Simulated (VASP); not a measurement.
Method: RPBE GGA, VASP's PBE PAW potentials (set 64) (plane waves; VASP 6.6.1).

The input files of a VASP run:

**KPOINTS**
```
K-points
0
Gamma
6 6 2
0 0 0
```

POSCAR:
```
MoSe2
1.0
  3.3260400000   0.0000000000   0.0000000000
 -1.6630200000   2.8804350000   0.0000000000
  0.0000000000   0.0000000000  13.8968600000
Mo Se
2 4
Cartesian
  0.0000000000   0.0000000000   3.4742150000
  0.0000000000   0.0000000000  10.4226450000
 -0.0000016630   1.9202909601   5.1272464970
  1.6630216630   0.9601440399   8.7696135030
  1.6630216630   0.9601440399  12.0756764970
 -0.0000016630   1.9202909601   1.8211835030
```

**INCAR**
```
ALGO  =  Normal
EDIFF  =  1E-6
ENCUT  =  300
GGA  =  RP
ISIF  =  2
ISMEAR  =  0
LASPH  =  .TRUE.
LCHARG  =  .FALSE.
LMAXMIX  =  4
LREAL  =  .FALSE.
LWAVE  =  .FALSE.
NELM  =  100
PREC  =  Accurate
SIGMA  =  0.01
SYSTEM  =  MoSe2
```

POTCAR, in this order: Mo_sv Se (PBE.64 set). Program: vasp_std.

The run wrote:

File OSZICAR:
```
       N       E                     dE             d eps       ncg     rms          rms(c)
DAV:   1     0.291795568844E+03    0.29180E+03   -0.22836E+04  1108   0.101E+03
DAV:   2    -0.231634804614E+02   -0.31496E+03   -0.30826E+03  1118   0.294E+02
DAV:   3    -0.388680795465E+02   -0.15705E+02   -0.15567E+02  1069   0.571E+01
DAV:   4    -0.392729087339E+02   -0.40483E+00   -0.40359E+00  1107   0.833E+00
DAV:   5    -0.392844179938E+02   -0.11509E-01   -0.11504E-01  1154   0.121E+00    0.236E+01
DAV:   6    -0.381209693811E+02    0.11634E+01   -0.16790E+01   965   0.206E+01    0.764E+00
DAV:   7    -0.376974801250E+02    0.42349E+00   -0.94386E+00   974   0.142E+01    0.646E+00
DAV:   8    -0.373819993175E+02    0.31548E+00   -0.14203E+00  1160   0.609E+00    0.155E+00
DAV:   9    -0.373895255140E+02   -0.75262E-02   -0.13785E-01  1112   0.176E+00    0.882E-01
DAV:  10    -0.373868898217E+02    0.26357E-02   -0.28594E-02  1157   0.967E-01    0.138E-01
DAV:  11    -0.373876856983E+02   -0.79588E-03   -0.12939E-03  1038   0.185E-01    0.575E-02
DAV:  12    -0.373878672528E+02   -0.18155E-03   -0.56486E-04  1095   0.136E-01    0.229E-02
DAV:  13    -0.373879436070E+02   -0.76354E-04   -0.11640E-04  1043   0.501E-02    0.144E-02
DAV:  14    -0.373879531047E+02   -0.94977E-05   -0.30336E-05  1123   0.270E-02    0.450E-03
DAV:  15    -0.373879536685E+02   -0.56385E-06   -0.14852E-06   821   0.557E-03
   1 F= -.37387954E+02 E0= -.37387954E+02  d E =-.508003-155
```

OUTCAR:
```
------------------------ aborting loop because EDIFF is reached ----------------------------------------
  FORCE on cell =-STRESS in cart. coord.  units (eV):
  Direction    XX          YY          ZZ          XY          YZ          ZX
  --------------------------------------------------------------------------------------
  Total        2.2645856      2.2645853      3.8041927      0.0000000      0.0000000     -0.0000000
  in kB       27.2519187     27.2519162     45.7794805      0.0000000      0.0000000     -0.0000000
  external PRESSURE =      33.4277718 kB  Pullay stress =       0.0000000 kB
  volume of cell :      133.14
      direct lattice vectors                 reciprocal lattice vectors
     3.326040000  0.000000000  0.000000000     0.300657839  0.173584893  0.000000000
    -1.663020000  2.880435000  0.000000000     0.000000000  0.347169785  0.000000000
     0.000000000  0.000000000 13.896860000     0.000000000  0.000000000  0.071958701
  FREE ENERGIE OF THE ION-ELECTRON SYSTEM (eV)
  ---------------------------------------------------
  free  energy   TOTEN  =       -37.3879536685 eV

  energy  without entropy=      -37.3879536685  energy(sigma->0) =      -37.38795367
```
(Selected blocks of OUTCAR.)

At this cut-off the stress carries a Pulay error, which pulls relaxed volumes low.

The structure comes from a computed database's MoSe2 entry; how it stands against other phases isn't given here. The cell was not relaxed at this level. The run is one of a series of settings (GGA = RP, POTCAR Mo_sv Se (PBE.64 set) against the base run), some of them coarse on purpose.
